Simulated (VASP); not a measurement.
Write the native input for VASP 6.6.1 that does the following.

```
Task                   : single point
Functional             : PBE
Dispersion             : D3(BJ)
Potentials or basis    : VASP PAW PBE potentials, release 64 (Zr_sv, C, O)
Cutoff                 : 520 eV
k mesh                 : 9 × 9 × 1
Occupations            : gaussian, width 0.1 eV
Spin                   : no spin polarisation
Dipole correction      : yes
Further INCAR settings : ALGO = Normal; EDIFF = 1e-06; NBANDS = 28
```

The structure of Zr2CO2 lies in POSCAR:

```
Zr2CO2
1.0
    3.3157000000      0.0000000000      0.0000000000
   -1.6578500000      2.8714804313      0.0000000000
    0.0000000000      0.0000000000     34.0000000000
Zr C O
2 1 2
Direct
    0.3333333333      0.6666666667      0.5393239016
    0.6666666667      0.3333333333      0.4606760984
    0.0000000000      0.0000000000      0.5000000000
    0.0000000000      0.0000000000      0.5752047819
    0.0000000000      0.0000000000      0.4247952181
```

The cell was built by a generator and needn't be a form met in nature.

These files were run (other wordings do the same):

INCAR

```
  PREC = Accurate
  ENCUT = 520
  EDIFF = 1E-6
  ISMEAR = 0
  SIGMA = 0.1
  LREAL = False
  LASPH = True
  NELM = 60
  ALGO = Normal
  ISIF = 2
  LWAVE = False
  LCHARG = False
  LDIPOL = True
  IDIPOL = 3
  DIPOL = 0.5 0.5 0.500
  GGA = PE
  IVDW = 12
  NBANDS = 28
```

KPOINTS

```
Automatic mesh
0
Gamma
  9 9 1
```

Potentials or basis: VASP PAW PBE potentials, release 64 (Zr_sv, C, O).

Command:

```bash
$ cat potpaw_PBE.64/Zr_sv/POTCAR potpaw_PBE.64/C/POTCAR potpaw_PBE.64/O/POTCAR > POTCAR
$ mpirun -np 1 vasp_std > vasp.out
```

It gave:

The largest force is 3.494 eV/Å, the band gap on the k mesh is 0.11 eV, indirect (least direct gap 0.16 eV) and the dispersion energy per atom is -0.205 eV.

Wall time 3.2 min on 1 thread of Intel(R) Xeon(R) Platinum 8488C (Sapphire Rapids), with other jobs on the host, peak memory 0.52 GiB.
